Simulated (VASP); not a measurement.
Computed with PBEsol GGA, VASP's PBE PAW potentials (set 64) (plane waves; VASP).

A VASP calculation is set up with these files.

INCAR:
```
SYSTEM = Cu
PREC = Accurate; ENCUT = 400; LREAL = F
LASPH = T; ICHARG = 11
EDIFF = 1E-7; NELM = 100; ALGO = Normal
LMAXMIX = 4
ISMEAR = 0; SIGMA = 0.05
GGA = PS
LWAVE = F; LCHARG = F; LORBIT = 11
```

File KPOINTS:
```
k-points along high-symmetry lines
11
Line-mode
Reciprocal
  0.000000   0.000000   0.000000 ! GAMMA
  0.000000   0.000000   0.500000 ! X

  0.000000   0.000000   0.500000 ! X
 -0.500000   0.500000   0.500000 ! M

 -0.500000   0.500000   0.500000 ! M
  0.000000   0.000000   0.000000 ! GAMMA

  0.000000   0.000000   0.000000 ! GAMMA
  0.324423   0.324423  -0.324423 ! Z

 -0.324423   0.675577   0.324423 ! Z_0
 -0.500000   0.500000   0.500000 ! M

  0.000000   0.000000   0.500000 ! X
  0.250000   0.250000   0.250000 ! P

  0.250000   0.250000   0.250000 ! P
  0.000000   0.500000   0.000000 ! N

  0.000000   0.500000   0.000000 ! N
  0.000000   0.000000   0.000000 ! GAMMA
```

POSCAR:
```
Cu
1
   -2.2727736959     2.2727736959     1.2022993171
    2.2727736959    -2.2727736959     1.2022993171
    2.2727736959     2.2727736959    -1.2022993171
Cu
2
Direct
  0.7500000000   0.2500000000   0.5000000000
  0.0000000000   0.0000000000   0.0000000000
```

POTCAR, in this order: Cu (PBE.64 set). Program: vasp_std. Read from the step before: CHGCAR.

Output

### OUTCAR
```
 ion  position               nearest neighbor table
   1  0.750  0.250  0.500-   2 2.35   2 2.35   2 2.35   2 2.35
   2  0.000  0.000  0.000-   1 2.35   1 2.35   1 2.35   1 2.35
  LATTYP: Found a body centered tetragonal cell.
 ALAT       =     4.5455473918
 C/A-ratio  =     0.5290008940
 Subroutine PRICEL returns:
 Original cell was already a primitive cell.
 Subroutine GETGRP returns: Found 16 space group operations
The static configuration has the point symmetry D_2d.
 The point group associated with its full space group is D_4h.
The dynamic configuration has the point symmetry D_2d.
 Subroutine INISYM returns: Found 16 space group operations
   k-points           NKPTS =     88   k-points in BZ     NKDIM =     88   number of bands    NBANDS=     15
   number of dos      NEDOS =    301   number of ions     NIONS =      2
   total plane-waves  NPLWV =  13824
   dimension x,y,z NGX =    24 NGY =   24 NGZ =   24
   dimension x,y,z NGXF=    48 NGYF=   48 NGZF=   48
   ions per type =               2
   PREC   = accura    normal or accurate (medium, high low for compatibility)
   ISTART =      0    job   : 0-new  1-cont  2-samecut
   ICHARG =     11    charge: 1-file 2-atom 10-const
   ISPIN  =      1    spin polarized calculation?
   LNONCOLLINEAR =      F non collinear calculations
   LSORBIT =      F    spin-orbit coupling
   INIWAV =      1    electr: 0-lowe 1-rand  2-diag
   ENCUT  =  400.0 eV  29.40 Ry    5.42 a.u.   5.60  5.60  5.60*2*pi/ulx,y,z
   NELM   =    100;   NELMIN=  2; NELMDL= -5     # of ELM steps
   EDIFF  = 0.1E-06   stopping-criterion for ELM
   LREAL  =      F    real-space projection
   NLSPLINE    = F    spline interpolate recip. space projectors
   LMAXMIX     =    4 max onsite mixed and CHGCAR
   VOSKOWN=      0    Vosko Wilk Nusair interpolation
   EDIFFG = 0.1E-05   stopping-criterion for IOM
   NSW    =      0    number of steps for IOM
   NBLOCK =      1;   KBLOCK =      1    inner block; outer block
   IBRION =     -1    ionic relax: 0-MD 1-quasi-New 2-CG
   NFREE  =      0    steps in history (QN), initial steepest desc. (CG)
   ISIF   =      2    stress and relaxation
   ISYM   =      2    0-nonsym 1-usesym 2-fastsym
...
```

File OSZICAR:
```
       N       E                     dE             d eps       ncg     rms          rms(c)
DAV:   1     0.112357837761E+03    0.11236E+03   -0.94062E+03  2744   0.222E+03
DAV:   2    -0.501903010117E+01   -0.11738E+03   -0.11259E+03  2654   0.300E+02
DAV:   3    -0.888715190228E+01   -0.38681E+01   -0.37870E+01  3046   0.837E+01
DAV:   4    -0.892221281390E+01   -0.35061E-01   -0.35056E-01  3116   0.787E+00
DAV:   5    -0.892283696259E+01   -0.62415E-03   -0.62414E-03  3342   0.905E-01
DAV:   6    -0.892285454051E+01   -0.17578E-04   -0.17577E-04  3180   0.126E-01
DAV:   7    -0.892285524508E+01   -0.70457E-06   -0.70507E-06  3407   0.236E-02
DAV:   8    -0.892285527106E+01   -0.25980E-07   -0.25721E-07  2595   0.407E-03
   1 F= -.89228553E+01 E0= -.89225160E+01  d E =-.678560E-03
```

File OUTCAR:
```
 val. band max:        6.2532076042   @ k =  -0.4473   0.5527   0.4473

 cond. band min:       6.3905537461   @ k =   0.2271   0.2271  -0.2271



 k-point     1 :       0.0000    0.0000    0.0000
  band No.  band energies     occupation
      1      -2.1821      2.00000
      2       2.1370      2.00000
      3       2.7281      2.00000
      4       2.8695      2.00000
      5       3.2115      2.00000
      6       4.7427      2.00000
      7       4.7427      2.00000
      8       4.7704      2.00000
      9       4.7704      2.00000
     10       5.3041      2.00000
     11       5.7111      2.00000
     12      11.6016      0.00000
     13      11.6016      0.00000
     14      17.1798      0.00000
     15      17.5402      0.00000

 k-point     2 :       0.0000    0.0000    0.0500
  band No.  band energies     occupation
      1      -2.1438      2.00000
      2       2.1499      2.00000
      3       2.7363      2.00000
      4       2.8638      2.00000
      5       3.2063      2.00000
      6       4.7384      2.00000
      7       4.7461      2.00000
      8       4.7745      2.00000
      9       4.7750      2.00000
     10       5.2940      2.00000
     11       5.6774      2.00000
     12      11.2887      0.00000
     13      11.6781      0.00000
     14      17.3153      0.00000
     15      17.7998      0.00000

 k-point     3 :       0.0000    0.0000    0.1000
  band No.  band energies     occupation
      1      -2.0292      2.00000
      2       2.1865      2.00000
      3       2.7606      2.00000
      4       2.8478      2.00000
      5       3.1915      2.00000
      6       4.7235      2.00000
      7       4.7554      2.00000
      8       4.7855      2.00000
      9       4.7875      2.00000
     10       5.2643      2.00000
     11       5.5837      2.00000
     12      10.5259      0.00000
     13      11.9014      0.00000
     14      17.4203      0.00000
     15      18.7063      0.00000

...
```

This is a metal: band 12 is empty at Γ but filled at other k-points on the path. The "val. band max" and "cond. band min" lines only give the highest filled and lowest empty levels at the sampled k-points, not the edges of a gap.

The density is held fixed in this step, so its total energy and stress have no physical meaning.

The structure was generated: Cu was put into the beta-Sn type (I4_1/amd), which need not be its known phase. It was relaxed first.
